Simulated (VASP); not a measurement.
Cd4Te3Se (space group Pmm2): the formation energy from VASP (plane waves, PAW) at several levels of theory. The references are the elements' solids at the same level; no temperature or zero-point terms are added.   The cell is an ordered, tetrahedrally bonded model of the CdTe–CdSe alloy, in which Te and Se really share their sites at random. The reference solids of Te and Se are made of chains, and without a dispersion term the binding between these is unreliable, which carries over to the formation energy. Spin-orbit coupling is left out.

```csv
level,formation energy (eV/atom)
PBEsol,-0.418
r2SCAN,-0.605
```

The cell of the PBEsol run:

```yaml
crystal:
  lattice:
    - [4.52093, 0.00000, 0.00000]
    - [0.00000, 9.04743, 0.00000]
    - [0.00000, 0.00000, 6.35104]
  atoms:
    - { symbol: Cd, position: [0.00000, 0.00000, 0.97737] }
    - { symbol: Cd, position: [0.50000, 0.76229, 0.50881] }
    - { symbol: Cd, position: [0.50000, 0.23771, 0.50881] }
    - { symbol: Cd, position: [0.00000, 0.50000, 0.00626] }
    - { symbol: Te, position: [0.00000, 0.75679, 0.24973] }
    - { symbol: Te, position: [0.00000, 0.24321, 0.24973] }
    - { symbol: Te, position: [0.50000, 0.50000, 0.74730] }
    - { symbol: Se, position: [0.50000, 0.00000, 0.75202] }
```

Only levels that ran to the end are used. Left out are those held back, those with too coarse a band path, GW runs whose mesh misses a band edge, hybrids' fits of cells that aren't cubic and levels without matching references; a question may draw on a part of the rest.
